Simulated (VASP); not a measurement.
# BaNi2P2 with PBEsol + U: from relaxation to properties, part 2 of 13

Aim: relax BaNi2P2, then compute properties on the relaxed cell. Left out of this account: 1 further run (bands with PBEsol + U: it shows nothing beyond the runs told). The start is a computed cell from the Materials Project.

VASP 6.6.1, plane waves and PAW; the level of theory is named at each step.

Still holding for the runs below: The k-mesh is coarse for a metal. A U on the itinerant d states of such a compound is hard to justify; it moves the bands at the Fermi level.

So far. Step 2 (Magnetic order: ferromagnetic): The moments fall under 0.1 μB, and the mesh shows no gap.

## (3) Magnetic order: antiferromagnetic within the cell

This step: PBEsol, DFT+U (Ni d 3 eV), spin-polarised from an antiferromagnetic start; plane waves and PAW (Ba_sv, Ni, P) (VASP 6.6.1).

Next, a pattern with opposite moments.

The input, INCAR:

```
SYSTEM = BaNi2P2
PREC = Accurate
ENCUT = 400
EDIFF = 1E-06
NELM = 100
ISMEAR = 0
SIGMA = 0.05
LREAL = .FALSE.
ALGO = Normal
GGA = PS
NBANDS = 28
ISPIN = 2
MAGMOM = 0 1 -1 0 0
LDAU = .TRUE.
LDAUTYPE = 2
LDAUL = -1 2 -1
LDAUU = 0 3 0
LDAUJ = 0 0 0
LDAUPRINT = 1
LASPH = .TRUE.
LMAXMIX = 4
LORBIT = 11
LWAVE = .FALSE.
LCHARG = .FALSE.
KPAR = 8
ISIF = 2
```

The input, POSCAR:

```
BaNi2P2
1.0
   -3.9094938842      0.0000000000      0.0000000000
    0.0000000000      3.9094938842      0.0000000000
    1.9547469421     -1.9547469421     -6.0411301560
Ba Ni P
1 2 2
Direct
    0.0000000000      0.0000000000      0.0000000000
    0.7500000000      0.2500000000      0.5000000000
    0.2500000000      0.7500000000      0.5000000000
    0.3392298700      0.3392298700      0.6784597400
    0.6607701300      0.6607701300      0.3215402600
```

The input, KPOINTS:

```
Automatic mesh
0
Gamma
6 6 6
0 0 0
```

The projector-augmented-wave data sets are Ba_sv, Ni and P (PBE family, release 64).

The run is started by

```bash
$ mpirun -np 8 vasp_std
```

The log of the run:

```text
[banner, memory and clock lines left out]
running    8 mpi-ranks, on    1 nodes
 distrk:  each k-point on    1 cores,    8 groups
 distr:  one band on    1 cores,    1 groups

 POSCAR found type information on POSCAR BaNiP
 POSCAR found :  3 types and       5 ions
 [... a notice as in an earlier step ...]

 [... a notice as in an earlier step ...]

 LDA part: xc-table for (Slater+PW92), standard interpolation
 POSCAR, INCAR and KPOINTS ok, starting setup
 FFT: planning ... GRIDC
 FFT: planning ... GRID_SOFT
 FFT: planning ... GRID
 WAVECAR not read
 entering main loop
       N       E                     dE             d eps       ncg     rms          rms(c)
DAV:   1     0.260005952433E+03    0.26001E+03   -0.15135E+04  3360   0.122E+03
DAV:   2    -0.502407974581E+01   -0.26503E+03   -0.25441E+03  3444   0.294E+02
DAV:   3    -0.280536963219E+02   -0.23030E+02   -0.22559E+02  4024   0.103E+02
DAV:   4    -0.288979884174E+02   -0.84429E+00   -0.83822E+00  4700   0.182E+01
DAV:   5    -0.289205090146E+02   -0.22521E-01   -0.22501E-01  4460   0.281E+00    0.207E+01
DAV:   6    -0.361963958190E+02   -0.72759E+01   -0.98197E+01  3988   0.139E+02    0.308E+01
DAV:   7    -0.266736308468E+02    0.95228E+01   -0.22875E+01  4184   0.837E+01    0.785E+00
DAV:   8    -0.263631122501E+02    0.31052E+00   -0.57476E+00  5196   0.284E+01    0.403E+00
DAV:   9    -0.263688619882E+02   -0.57497E-02   -0.85893E-01  4844   0.967E+00    0.177E+00
DAV:  10    -0.263699407608E+02   -0.10788E-02   -0.94962E-02  4472   0.347E+00    0.840E-01
DAV:  11    -0.263712898332E+02   -0.13491E-02   -0.10612E-02  5216   0.113E+00    0.484E-01
DAV:  12    -0.263715517400E+02   -0.26191E-03   -0.31644E-03  5212   0.600E-01    0.144E-01
DAV:  13    -0.263716823984E+02   -0.13066E-03   -0.70417E-04  5036   0.267E-01    0.583E-02
DAV:  14    -0.263716785579E+02    0.38405E-05   -0.57734E-05  3916   0.601E-02    0.362E-02
DAV:  15    -0.263716758101E+02    0.27478E-05   -0.25742E-05  5304   0.533E-02    0.161E-02
DAV:  16    -0.263716771006E+02   -0.12905E-05   -0.71142E-06  4252   0.220E-02    0.808E-03
DAV:  17    -0.263716774218E+02   -0.32117E-06   -0.62022E-07  2084   0.144E-02
   1 F= -.26371677E+02 E0= -.26368903E+02  d E =-.554897E-02  mag=    -0.0000
```

Wall time 29 s (8 MPI ranks of AMD EPYC 7R43, shared host); peak memory 2.1 GiB; 3.3 min of CPU time.

Parts of OUTCAR (step 3):

```text
The static configuration has the point symmetry D_4h.

 Found     30 irreducible k-points:

   k-points           NKPTS =     30   k-points in BZ     NKDIM =     30   number of bands    NBANDS=     28

   NELECT =      40.0000    total number of electrons

atom =   2  type =  2  l = 2

 onsite density matrix

spin component  1

  0.9028  0.0000 -0.0000 -0.0000 -0.0000
  0.0000  0.8557 -0.0000  0.0000 -0.0000
 -0.0000 -0.0000  0.8802 -0.0000  0.0000
 -0.0000  0.0000 -0.0000  0.8557  0.0000
 -0.0000 -0.0000  0.0000  0.0000  0.8167

spin component  2

  0.9027  0.0000 -0.0000 -0.0000 -0.0000
  0.0000  0.8556 -0.0000  0.0000 -0.0000
 -0.0000 -0.0000  0.8801 -0.0000  0.0000
 -0.0000  0.0000 -0.0000  0.8556  0.0000
 -0.0000 -0.0000  0.0000  0.0000  0.8167

 occupancies and eigenvectors

  o =  0.8167  v =  0.0000  0.0000  0.0000  0.0000  0.0000  0.0000 -0.0000  0.0000  0.0000  1.0000      0.0000  0.0000  0.0000  0.0000  0.0000  0.0000  0.0000  0.0000  0.0000  0.0000
  o =  0.8167  v =  0.0000 -0.0000 -0.0000 -0.0000  1.0000  0.0000  0.0000  0.0000  0.0000  0.0000      0.0000  0.0000  0.0000  0.0000  0.0000  0.0000  0.0000  0.0000  0.0000  0.0000
  o =  0.8556  v =  0.0000  0.0000  0.0000  0.0000  0.0000  0.0000 -0.9756  0.0000 -0.2193 -0.0000      0.0000  0.0000  0.0000  0.0000  0.0000  0.0000  0.0000  0.0000  0.0000  0.0000
  o =  0.8556  v =  0.0000  0.0000  0.0000  0.0000  0.0000  0.0000  0.2193 -0.0000 -0.9756  0.0000      0.0000  0.0000  0.0000  0.0000  0.0000  0.0000  0.0000  0.0000  0.0000  0.0000
  o =  0.8557  v =  0.0000  0.0954 -0.0000  0.9954  0.0000  0.0000  0.0000  0.0000  0.0000  0.0000      0.0000  0.0000  0.0000  0.0000  0.0000  0.0000  0.0000  0.0000  0.0000  0.0000
  o =  0.8557  v =  0.0000  0.9954  0.0000 -0.0954  0.0000  0.0000  0.0000  0.0000  0.0000  0.0000      0.0000  0.0000  0.0000  0.0000  0.0000  0.0000  0.0000  0.0000  0.0000  0.0000
  o =  0.8801  v =  0.0000  0.0000  0.0000  0.0000  0.0000  0.0000 -0.0000 -1.0000  0.0000  0.0000      0.0000  0.0000  0.0000  0.0000  0.0000  0.0000  0.0000  0.0000  0.0000  0.0000
  o =  0.8802  v =  0.0000 -0.0000  1.0000  0.0000 -0.0000  0.0000  0.0000  0.0000  0.0000  0.0000      0.0000  0.0000  0.0000  0.0000  0.0000  0.0000  0.0000  0.0000  0.0000  0.0000
  o =  0.9027  v =  0.0000  0.0000  0.0000  0.0000  0.0000  1.0000  0.0000  0.0000  0.0000  0.0000      0.0000  0.0000  0.0000  0.0000  0.0000  0.0000  0.0000  0.0000  0.0000  0.0000
  o =  0.9028  v =  1.0000  0.0000  0.0000  0.0000  0.0000  0.0000  0.0000  0.0000  0.0000  0.0000      0.0000  0.0000  0.0000  0.0000  0.0000  0.0000  0.0000  0.0000  0.0000  0.0000

atom =   3  type =  2  l = 2

 onsite density matrix

spin component  1

  0.9027  0.0000 -0.0000 -0.0000 -0.0000
  0.0000  0.8556  0.0000  0.0000 -0.0000
 -0.0000  0.0000  0.8801  0.0000  0.0000
 -0.0000  0.0000  0.0000  0.8556 -0.0000
 -0.0000 -0.0000  0.0000 -0.0000  0.8167

spin component  2

  0.9028  0.0000 -0.0000 -0.0000 -0.0000
  0.0000  0.8557  0.0000  0.0000 -0.0000
 -0.0000  0.0000  0.8802  0.0000  0.0000
 -0.0000  0.0000  0.0000  0.8557 -0.0000
 -0.0000 -0.0000  0.0000 -0.0000  0.8167

 occupancies and eigenvectors

  o =  0.8167  v =  0.0000  0.0000 -0.0000 -0.0000 -1.0000  0.0000  0.0000  0.0000  0.0000  0.0000      0.0000  0.0000  0.0000  0.0000  0.0000  0.0000  0.0000  0.0000  0.0000  0.0000
  o =  0.8167  v =  0.0000  0.0000  0.0000  0.0000  0.0000  0.0000  0.0000  0.0000  0.0000  1.0000      0.0000  0.0000  0.0000  0.0000  0.0000  0.0000  0.0000  0.0000  0.0000  0.0000
  o =  0.8556  v =  0.0000 -0.9602 -0.0000  0.2795 -0.0000  0.0000  0.0000  0.0000  0.0000  0.0000      0.0000  0.0000  0.0000  0.0000  0.0000  0.0000  0.0000  0.0000  0.0000  0.0000
  o =  0.8556  v =  0.0000 -0.2795  0.0000 -0.9602  0.0000  0.0000  0.0000  0.0000  0.0000  0.0000      0.0000  0.0000  0.0000  0.0000  0.0000  0.0000  0.0000  0.0000  0.0000  0.0000
  o =  0.8557  v =  0.0000  0.0000  0.0000  0.0000  0.0000  0.0000 -0.4819  0.0000 -0.8762  0.0000      0.0000  0.0000  0.0000  0.0000  0.0000  0.0000  0.0000  0.0000  0.0000  0.0000
  o =  0.8557  v =  0.0000  0.0000  0.0000  0.0000  0.0000  0.0000 -0.8762 -0.0000  0.4819  0.0000      0.0000  0.0000  0.0000  0.0000  0.0000  0.0000  0.0000  0.0000  0.0000  0.0000
  o =  0.8801  v =  0.0000  0.0000 -1.0000 -0.0000  0.0000  0.0000  0.0000  0.0000  0.0000  0.0000      0.0000  0.0000  0.0000  0.0000  0.0000  0.0000  0.0000  0.0000  0.0000  0.0000
  o =  0.8802  v =  0.0000  0.0000  0.0000  0.0000  0.0000  0.0000 -0.0000  1.0000  0.0000 -0.0000      0.0000  0.0000  0.0000  0.0000  0.0000  0.0000  0.0000  0.0000  0.0000  0.0000
  o =  0.9027  v =  1.0000  0.0000  0.0000  0.0000  0.0000  0.0000  0.0000  0.0000  0.0000  0.0000      0.0000  0.0000  0.0000  0.0000  0.0000  0.0000  0.0000  0.0000  0.0000  0.0000
  o =  0.9028  v =  0.0000  0.0000  0.0000  0.0000  0.0000  1.0000  0.0000  0.0000  0.0000  0.0000      0.0000  0.0000  0.0000  0.0000  0.0000  0.0000  0.0000  0.0000  0.0000  0.0000

 E-fermi :   6.1115

 spin component 1
 k-point     1 :       0.0000    0.0000    0.0000
  band No.  band energies     occupation
    ...
     15       4.2356      1.00000
     16       4.3454      1.00000
     17       4.7396      1.00000
     18       4.7504      1.00000
     19       4.7504      1.00000
     20       6.5734      0.00000
     21       8.0576      0.00000
     22       8.0576      0.00000
     23       8.7505      0.00000
     24       9.4741      0.00000
    ...

 k-point     2 :       0.1667    0.0000    0.0000
  band No.  band energies     occupation
    ...
     15       4.1043      1.00000
     16       4.3056      1.00000
     17       4.3516      1.00000
     18       4.4657      1.00000
     19       5.3277      1.00000
     20       6.3546      0.00000
     21       7.7225      0.00000
     22       7.9462      0.00000
     23       8.2845      0.00000
     24       9.6140      0.00000
    ...

 k-point     3 :       0.3333    0.0000    0.0000
  band No.  band energies     occupation
    ...
     16       3.8796      1.00000
     17       4.0636      1.00000
     18       4.5358      1.00000
     19       5.9418      1.00000
     20       6.0813      0.80381
     21       7.1987      0.00000
     22       7.4277      0.00000
     23       8.6305      0.00000
     24       9.4848      0.00000
     25      10.4320      0.00000
    ...

 k-point     4 :       0.5000    0.0000    0.0000
  band No.  band energies     occupation
    ...
     14       3.4369      1.00000
     15       3.5077      1.00000
     16       3.5956      1.00000
     17       4.1846      1.00000
     18       4.2253      1.00000
     19       6.4311      0.00000
     20       6.4967      0.00000
     21       6.7623      0.00000
     22       7.0649      0.00000
     23       8.3839      0.00000
    ...

  Total       -2.6018303     -2.6018303     -3.0634194      0.0000000     -0.0000000      0.0000000
  in kB      -45.1471442    -45.1471442    -53.1566709      0.0000000     -0.0000000      0.0000000
  external PRESSURE =     -47.8169864 kB  Pullay stress =       0.0000000 kB

 POSITION                                       TOTAL-FORCE (eV/Angst)
 -----------------------------------------------------------------------------------
      0.00000      0.00000      0.00000        -0.000000     -0.000000      0.000000
     -1.95475      0.00000     -3.02057         0.000000     -0.000000      0.000000
      0.00000      1.95475     -3.02057        -0.000000      0.000000      0.000000
      0.00000     -0.00000     -4.09866         0.000000     -0.000000      0.429853
     -1.95475      1.95475     -1.94247        -0.000000      0.000000     -0.429853
 -----------------------------------------------------------------------------------
    total drift:                               -0.000000      0.000000     -0.000000

  FREE ENERGIE OF THE ION-ELECTRON SYSTEM (eV)
  ---------------------------------------------------
  free  energy   TOTEN  =       -26.3716774218 eV

  energy  without entropy=      -26.3661284560  energy(sigma->0) =      -26.36890294

 magnetization (x)
# of ion       s       p       d       tot
------------------------------------------
    1        0.000   0.000   0.000   0.000
    2        0.000   0.000   0.000   0.000
    3       -0.000  -0.000  -0.000  -0.000
    4        0.000   0.000   0.000   0.000
    5        0.000   0.000   0.000   0.000
--------------------------------------------------
tot          0.000   0.000   0.000   0.000

[... 8 parts as in an earlier step ...]

[... 4 further parts left out ...]
```

Numbers from this step:

| Property | Result |
| --- | --- |
| bands | 28 |
| pressure | -4.782 GPa |

Force by atom:

| atom | x (eV/Å) | y (eV/Å) | z (eV/Å) | size |
| --- | --- | --- | --- | --- |
| Ba1 | 0.000 | 0.000 | 0.000 | 0.000 |
| Ni2 | 0.000 | 0.000 | 0.000 | 0.000 |
| Ni3 | 0.000 | 0.000 | 0.000 | 0.000 |
| P4 | 0.000 | 0.000 | 0.430 | 0.430 |
| P5 | 0.000 | 0.000 | -0.430 | 0.430 |

The energy lies +0.0 meV an atom from the first pattern, a difference of sampling, since both runs hold the same state. The moments fall under 0.1 μB, and the mesh shows no gap.

[end of part 2 of 13]

[Lines on the potential files, build, host, timing and source positions are cut from VASP's logs without a mark.]

[Logs are printed without paths, hosts, clocks, repeated set-up lines and the standing remarks that a program may print on its own settings, such as how far it seeks lower states.]

[Hosts, paths, dates, database ids (printed as entryN), source tags and the programs' standing remarks are cut or masked in the printed files.]

[A measured line is paired with the nearest computed mode of its activity, which favours agreement.]

[In band tables of VASP the shares of atoms and orbitals are scaled to a sum of 1 inside the atoms' spheres.]
